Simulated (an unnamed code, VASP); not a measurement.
# Cross-check of ZnS (ZnS, zinc blende or diamond type, a = 5.368 A) between VASP and the unnamed code

Aim: how closely do two programs agree when they are given the same cell, functional and k mesh? The cell is taken from a series of runs on this material, whose earlier steps may have relaxed, scaled, displaced or heated it; both programs get it as it stands.

Calculated with the unnamed code; plane waves, with VASP 6.6.1 beside it; LDA.

## (1) Set-up

The structure is cubic, space group F-43m (No. 216). Conventional cell: a = 5.368 Å, b = 5.368 Å, c = 5.368 Å, α = 90.00°, β = 90.00°, γ = 90.00°. Nearest to Zn lie 4 S at 2.32 Å. Nearest to S lie 4 Zn at 2.32 Å. Farther neighbours and most contacts between anions are not listed.

## (2) the unnamed code: single point, LDA

The unnamed code runs on its default PAW (the set named soft_2) files.

A single point takes one fixed geometry, so differences don't come from the geometry; what else differs is listed under the comparison.

Input file input.yaml:

```yaml
crystal:
  lattice:
    - [3.7957492014, 0.0, 0.0]
    - [0.0, 3.7957492014, 0.0]
    - [0.0, 0.0, 5.368]
  atoms:
    - { symbol: Zn, position: [0.0, 0.0, 0.0] }
    - { symbol: S, position: [0.5, 0.0, 0.25] }
    - { symbol: Zn, position: [0.5, 0.5, 0.5] }
    - { symbol: S, position: [0.0, 0.5, 0.75] }
kpoints:
  mp_grid: { grid: [6, 6, 6] }
hamiltonian:
  xc: lda
scf:
  occupations: { method: fixed }
  convergence: { dr2_threshold: 1.0e-09 }
output:
  transmission:
    leads: [[0, 0]]
    kpoints: [[0, 0], [0.5, 0], [0.5, 0.5], [0.25, 0]]
    e_range: [-2.04, 4.93]
    de: 0.17
```

Started as:

```sh
dft run input.yaml --threads 2 --pin off --max-ram 4096MiB --backend cpu --events-out ev --progress --plain --runs-dir out
```

Numbers of over 12 decimals in the logs are rounded to 6 here.

What it wrote:

```text
Engine: dft, x86_64-unknown-linux-gnu
Pseudopotentials: kind: paw
Pseudopotential: Zn, paw, valence charge 12, recommended cutoff 420 eV (normal), Zn.paw
Pseudopotential: S, paw, valence charge 6, recommended cutoff 420 eV (normal), S.paw
Functional definition: SPW92
  exchange = slater_x
  correlation = pw_c
Crystal: 4 atoms, lattice volume = 77.341 Å³
Basis set: ecut = 420 eV, 1489 PW (Γ)
Bands: 22, of which v1, the nominal top of the filled ones, is band 18 counted from 1 (17 counted from 0)
Symmetry: 16 space group operations
Space group: F-43m (ITA 216), of the structure as read, at distance tolerance 4.3e-5 Å
k-points: 40 of 216 (time reversal used)
Non-local potential: Zn, projectors of the file, l = 0: 2, l = 1: 2, l = 2: 3, l = 3: 1
Non-local potential: S, projectors of the file, l = 0: 2, l = 1: 2, l = 2: 2
PAW form: soft (Blöchl's): semilocal exchange-correlation on the pseudo side does not see the compensation charge
PAW frozen core: Zn, regenerated for the run's functional, and the local potential with it (the file was generated under x = pbe(κ = 0.804, μ = 0.219515), c = pbe(β = 0.066725))
PAW frozen core: S, regenerated for the run's functional, and the local potential with it (the file was generated under x = pbe(κ = 0.804, μ = 0.219515), c = pbe(β = 0.066725))
PAW one-centre angular grid: Zn, 590 points (default); XC on 64 Gauss nodes
PAW one-centre angular grid: S, 110 points (default); XC on 64 Gauss nodes
Initial density: superposition of atomic densities (neutral atoms: chi_scale 0, normalization atom), corrected by the library's trained network
Initial wavefunctions: pseudopotential atomic-orbital guess
Functional: x = slater, c = lda
SCF iter   1: F=—  HF=-8234.857460 eV  |F-HF|=—  |Δ(HF+E_count)|=         —  Δρ=7.19e-3  dr2=3.79e-2  ethr=1.77e-3  ⟨swp⟩=4.9  Hψ=3714  notcnv=0  defer=74
preconditioner: auto → Resta (q_TF=auto, 2.402 Å⁻¹)  ε∞=6.7  [insulator: Δε(μ)=1.875 eV  Ē_g=10.628 eV  n_scr=20 (ndim 8)  ℏωp=25.3 eV  f_vac=0.023  ε∞_Penn≈6.7]
SCF iter   2: F=—  HF=-8234.848021 eV  |F-HF|=—  |Δ(HF+E_count)|=   9.44e-3  Δρ=3.31e-3  dr2=9.55e-3  ethr=1.05e-4  ⟨swp⟩=3.0  Hψ=1934  notcnv=0  defer=80
SCF iter   3: F=—  HF=-8234.845978 eV  |F-HF|=—  |Δ(HF+E_count)|=   2.04e-3  Δρ=2.14e-3  dr2=1.84e-3  ethr=2.65e-5  ⟨swp⟩=2.0  Hψ=1590  notcnv=0  defer=80
SCF iter   4: F=—  HF=-8234.844984 eV  |F-HF|=—  |Δ(HF+E_count)|=   9.93e-4  Δρ=4.73e-4  dr2=1.30e-4  ethr=5.11e-6  ⟨swp⟩=2.0  Hψ=1600  notcnv=0  defer=80
SCF iter   5: F=—  HF=-8234.844978 eV  |F-HF|=—  |Δ(HF+E_count)|=   6.73e-6  Δρ=8.67e-5  dr2=9.80e-6  ethr=3.62e-7  ⟨swp⟩=3.0  Hψ=1603  notcnv=0
SCF iter   6: F=—  HF=-8234.844979 eV  |F-HF|=—  |Δ(HF+E_count)|=   8.58e-7  Δρ=3.90e-5  dr2=9.99e-7  ethr=2.72e-8  ⟨swp⟩=3.0  Hψ=1600  notcnv=0
SCF iter   7: F=—  HF=-8234.844979 eV  |F-HF|=—  |Δ(HF+E_count)|=   3.58e-8  Δρ=4.25e-6  dr2=1.28e-8  ethr=2.78e-9  ⟨swp⟩=3.0  Hψ=1657  notcnv=0
SCF iter   8: F=-8234.844979 eV  HF=-8234.844979 eV  |F-HF|=1.84e-10  |Δ(HF+E_count)|=   9.24e-9  Δρ=5.54e-7  dr2=3.47e-10  ethr=2.78e-12  ⟨swp⟩=2.8  Hψ=3300  notcnv=0
SCF 1 converged in 8 iterations: F = -8234.844979 eV  dr2 = 3.47e-10
  greatest PAW one-centre occupation: 0.983 electrons in one spin orbital (limit 2), on the Zn atom at site 2 (counted from 0), in its partial waves of l = 2
transmission: 7 of 28 steps passed
transmission: 14 of 28 steps passed
transmission: 21 of 28 steps passed
transmission: 28 of 28 steps passed
SCF converged after 8 iterations
Free energy (F): -8234.844979 eV
Harris-Foulkes:  -8234.844979 eV  (|F-HF|=1.84e-10)
Internal energy: -8234.844979 eV  (E = F + TS)
E sigma→0 (E₀):  -8234.844979 eV
Fermi energy:    5.771199 eV
--- Per-component energies (eV) ---
  E_band       = 3.478544
  E_kinetic    = 478.255884
  E_local      = -4065.527105  (includes V_loc(G=0)·N_el)
  E_nonlocal   = 1292.454204
  E_hartree    = 1694.255254
  E_xc         = -463.850849
  E_vxc        = -282.937956  (∫ρ·V_xc dr)
  E_paw        = -4650.282388  (= ΣΔE_a)
  E_vpaw       = -807.276093  (= ΣTr[D̂ρ^β])
  E_aug_tail   = -0.000723  (compensation charges beyond the density's cutoff)
  E_ewald      = -2523.569934
  E_core_change = 3.420678  (= ΣΔE_core)
  E_smearing   = -0.000000  (= −TS)
  E_closure    = -0.000000  (closes the sum)
  Σ components = -8234.844979   (vs F -8234.844979, Δ=0.00e0)
--- Band table (eV; the first three rows and the last of 40) ---
  k-point 0: bands = [... 14 lower, 3.4496, 5.7708, 5.7712, 5.7712, 7.7169, 8.9128, 9.6498, 11.9766]
  k-point 1: bands = [... 14 lower, 3.5794, 5.1506, 5.5652, 5.5652, 8.3969, 9.0482, 9.7812, 11.6069]
  k-point 2: bands = [... 14 lower, 3.9427, 4.1217, 5.0633, 5.0633, 9.4401, 9.4914, 10.0960, 10.8402]
  k-point 39: bands = [... 14 lower, 2.8702, 2.8702, 2.9203, 2.9203, 11.2857, 11.2857, 11.7512, 11.7512]
--- Transmission ---
  basis      : 129 plane waves across, 7 finite elements along
  points     : 4, as listed
  energies   : 42 from -2.040000 to 4.930000 eV about the Fermi level, 0.170000 eV apart; the leads are filled to 0.972828 eV, and channels, transmission and decay are at 1.020000 eV
  crystal 0  : S2Zn2, at the sites [0, 0], period 5.3680 Å: whole cells are its period
    offset         : up to 0.0000 Å between an atom of the period and one for which it stands
    channels       : 0.000000e0 a spin
    conductance    : none, the energies end too early or step too widely for 300 K: set another output.transmission.e_range or a lower de, or, where they end at an eighth of basis.ecutwfc, a higher one
    slowest decay  : 0.1438 /Å at (0.0000, 0.0000)
```

It took 10 s on 2 threads of Intel Xeon 6975P-C (Granite Rapids), shared host; peak memory 0.48 GiB.

## (3) VASP: single point, LDA

The same cell, functional (in two slightly different forms) and mesh now go to VASP, with its own data sets.

Lines of VASP's logs that name or quote its potential files are left out.

Input file INCAR:

```
SYSTEM = ZnS
PREC = Accurate
ENCUT = 400
EDIFF = 1E-06
NELM = 120
ISMEAR = 0
SIGMA = 0.01
LREAL = .FALSE.
ALGO = Normal
GGA = PW92
NBANDS = 24
LORBIT = 11
LWAVE = .FALSE.
LCHARG = .FALSE.
ISIF = 2
LASPH = .TRUE.
GGA_COMPAT = .FALSE.
EFERMI = MIDGAP
```

Input file POSCAR:

```
ZnS
1.0
    3.7957492014      0.0000000000      0.0000000000
    0.0000000000      3.7957492014      0.0000000000
    0.0000000000      0.0000000000      5.3680000000
Zn S
2 2
Direct
    0.0000000000      0.0000000000      0.0000000000
    0.5000000000      0.5000000000      0.5000000000
    0.5000000000      0.0000000000      0.2500000000
    0.0000000000      0.5000000000      0.7500000000
```

Input file KPOINTS:

```
Automatic mesh
0
Gamma
6 6 6
0 0 0
```

Potentials, in the order of the species: Zn and S (LDA family, release 64).

Started as:

```sh
mpirun -np 1 vasp_std
```

What it wrote:

```text
[banner, memory and clock lines left out]
running    1 mpi-ranks, on    1 nodes
 distrk:  each k-point on    1 cores,    1 groups
 distr:  one band on    1 cores,    1 groups

 POSCAR found type information on POSCAR ZnS
 POSCAR found :  2 types and       4 ions
|                                                                             |
|               ----> ADVICE to this user running VASP <----                  |
|                                                                             |
|     You enforced a specific xc type in the INCAR file but a different       |
|     [... a line on the potential file left out ...]
|     I HOPE YOU KNOW WHAT YOU ARE DOING!                                     |
|                                                                             |

 LDA part: xc-table for (Slater(with rela. corr.)+PW92), standard interpolation
 POSCAR, INCAR and KPOINTS ok, starting setup
 FFT: planning ... GRIDC
 FFT: planning ... GRID_SOFT
 FFT: planning ... GRID
 WAVECAR not read
 entering main loop
       N       E                     dE             d eps       ncg     rms          rms(c)
DAV:   1     0.210083929628E+03    0.21008E+03   -0.15270E+04  1920   0.153E+03
DAV:   2     0.107791084103E+01   -0.20901E+03   -0.20260E+03  2072   0.324E+02
DAV:   3    -0.168939199510E+02   -0.17972E+02   -0.17890E+02  2376   0.101E+02
DAV:   4    -0.172355995434E+02   -0.34168E+00   -0.34151E+00  2240   0.146E+01
DAV:   5    -0.172422073159E+02   -0.66078E-02   -0.66073E-02  2424   0.192E+00    0.101E+01
DAV:   6    -0.164083072085E+02    0.83390E+00   -0.19108E+00  2880   0.405E+01    0.762E+00
DAV:   7    -0.163981396481E+02    0.10168E-01   -0.13776E+00  2072   0.715E+00    0.333E+00
DAV:   8    -0.163809989245E+02    0.17141E-01   -0.54454E-02  2640   0.226E+00    0.955E-01
DAV:   9    -0.163799961824E+02    0.10027E-02   -0.10905E-02  2672   0.160E+00    0.241E-01
DAV:  10    -0.163800480708E+02   -0.51888E-04   -0.51089E-04  2384   0.244E-01    0.131E-01
DAV:  11    -0.163800648116E+02   -0.16741E-04   -0.60145E-05  2328   0.926E-02    0.792E-02
DAV:  12    -0.163800616822E+02    0.31294E-05   -0.17606E-05  2304   0.887E-02    0.555E-03
DAV:  13    -0.163800618868E+02   -0.20458E-06   -0.99316E-07  1360   0.102E-02
   1 F= -.16380062E+02 E0= -.16380062E+02  d E =0.000000E+00
```

Parts of OUTCAR (step 3):

```text
ion  position               nearest neighbor table
   1  0.000  0.000  0.000-   3 2.32   4 2.32   4 2.32   3 2.32
   2  0.500  0.500  0.500-   3 2.32   4 2.32   3 2.32   4 2.32
   3  0.500  0.000  0.250-   1 2.32   2 2.32   2 2.32   1 2.32
   4  0.000  0.500  0.750-   1 2.32   2 2.32   1 2.32   2 2.32

  LATTYP: Found a simple tetragonal cell.
 ALAT       =     3.7957492014
 C/A-ratio  =     1.4142135624

 Subroutine GETGRP returns: Found  8 space group operations
 (whereof  8 operations were pure point group operations)

The static configuration has the point symmetry D_2d.

 Found     40 irreducible k-points:

   k-points           NKPTS =     40   k-points in BZ     NKDIM =     40   number of bands    NBANDS=     24

   dimension x,y,z NGX =    28 NGY =   28 NGZ =   36
   dimension x,y,z NGXF=    56 NGYF=   56 NGZF=   72

   ENCUT  =  400.0 eV  29.40 Ry    5.42 a.u.   6.19  6.19  8.75*2*pi/ulx,y,z

   NELECT =      36.0000    total number of electrons

 k-points in reciprocal lattice and weights: Automatic mesh
   0.00000000  0.00000000  0.00000000       0.005
   0.16666667  0.00000000  0.00000000       0.019
   0.33333333  0.00000000  0.00000000       0.019
   0.50000000  0.00000000  0.00000000       0.009
   0.16666667  0.16666667  0.00000000       0.019
   0.33333333  0.16666667  0.00000000       0.037
   0.50000000  0.16666667  0.00000000       0.019
   0.33333333  0.33333333  0.00000000       0.019
   0.50000000  0.33333333  0.00000000       0.019
[...]
0.50000000  0.33333333  0.50000000       0.019
   0.50000000  0.50000000  0.50000000       0.005

 average (electrostatic) potential at core
       1 -37.3345       2 -37.3345       3 -89.0614       4 -89.0614

 E-fermi :   3.1095

 k-point     1 :       0.0000    0.0000    0.0000
  band No.  band energies     occupation
    ...
     14      -0.1996      2.00000
     15      -0.1996      2.00000
     16       2.1202      2.00000
     17       2.1206      2.00000
     18       2.1206      2.00000
     19       4.0985      0.00000
     20       5.2707      0.00000
     21       6.0218      0.00000
     22       8.3629      0.00000
     23       8.3629      0.00000
    ...

 k-point     2 :       0.1667    0.0000    0.0000
  band No.  band energies     occupation
    ...
     14      -0.8240      2.00000
     15       0.0004      2.00000
     16       0.8936      2.00000
     17       1.6955      2.00000
     18       2.0318      2.00000
     19       5.1177      0.00000
     20       5.7466      0.00000
     21       7.0042      0.00000
     22       8.1046      0.00000
     23       8.5761      0.00000
    ...

 k-point     3 :       0.3333    0.0000    0.0000
  band No.  band energies     occupation
    ...
     14      -1.1932      2.00000
     15      -0.7399      2.00000
     16       0.5224      2.00000
     17       0.6261      2.00000
     18       1.7232      2.00000
     19       6.2915      0.00000
     20       6.3726      0.00000
     21       8.2269      0.00000
     22       8.6360      0.00000
     23       9.1342      0.00000
    ...

  Total       -1.5736704     -1.5736704     -1.5876723      0.0000000      0.0000000     -0.0000000
  in kB      -32.5999425    -32.5999425    -32.8900034      0.0000000      0.0000000     -0.0000000
  external PRESSURE =     -32.6966295 kB  Pullay stress =       0.0000000 kB

  energy-cutoff  :      400.00
  volume of cell :       77.34
      direct lattice vectors                 reciprocal lattice vectors
     3.795749201  0.000000000  0.000000000     0.263452601  0.000000000  0.000000000
     0.000000000  3.795749201  0.000000000     0.000000000  0.263452601  0.000000000
     0.000000000  0.000000000  5.368000000     0.000000000  0.000000000  0.186289121

 POSITION                                       TOTAL-FORCE (eV/Angst)
 -----------------------------------------------------------------------------------
      0.00000      0.00000      0.00000         0.000000     -0.000000     -0.000000
      1.89787      1.89787      2.68400        -0.000000      0.000000      0.000000
      1.89787      0.00000      1.34200         0.000000     -0.000000     -0.000000
      0.00000      1.89787      4.02600         0.000000     -0.000000     -0.000000
 -----------------------------------------------------------------------------------
    total drift:                                0.000000      0.000000      0.000000

  FREE ENERGIE OF THE ION-ELECTRON SYSTEM (eV)
  ---------------------------------------------------
  free  energy   TOTEN  =       -16.3800618868 eV

  energy  without entropy=      -16.3800618868  energy(sigma->0) =      -16.38006189

 total charge
# of ion       s       p       d       tot
------------------------------------------
    1        0.539   0.505   9.799  10.842
    2        0.539   0.505   9.799  10.842
    3        1.314   2.422   0.000   3.736
    4        1.314   2.422   0.000   3.736
--------------------------------------------------
tot          3.706   5.852  19.598  29.156

[... 3 further parts left out ...]
```

The run ends at a pressure of -3.27 GPa.

## (4) Comparison

Known differences besides the potentials themselves: fixed occupations in the unnamed code, narrow Gaussian smearing in VASP; the cutoff is 420 eV in the unnamed code and 400 eV in VASP; VASP's log shows a relativistic correction to its local exchange, the unnamed code's none. Total energies have different zeros and are not compared.

Compared:

| quantity | unnamed code | VASP | difference |
| --- | --- | --- | --- |
| gap on the k mesh (eV) | 1.946 | 1.978 | -0.032 |

A gap on the mesh is an upper bound, since the band edges may lie between its points.

## (5) Results

```
difference in gap on the k mesh (single point, LDA) : -0.032 eV
```

What this shows: The difference in gap on the k mesh is -0.032 eV (single point, LDA), within the 0.08 eV picked in this series as the mark of a large difference. How closely two codes agree says nothing of how well the functional describes the real material.

[Lines on the potential files, build, host, timing and source positions are cut from VASP's logs without a mark.]

[Logs are printed without paths, hosts, clocks, repeated set-up lines and the standing remarks that a program may print on its own settings, such as how far it seeks lower states.]

[Hosts, paths, dates, database ids (printed as entryN), source tags and the programs' standing remarks are cut or masked in the printed files.]

[VASP runs that did not converge can be left out without a line of their own.]
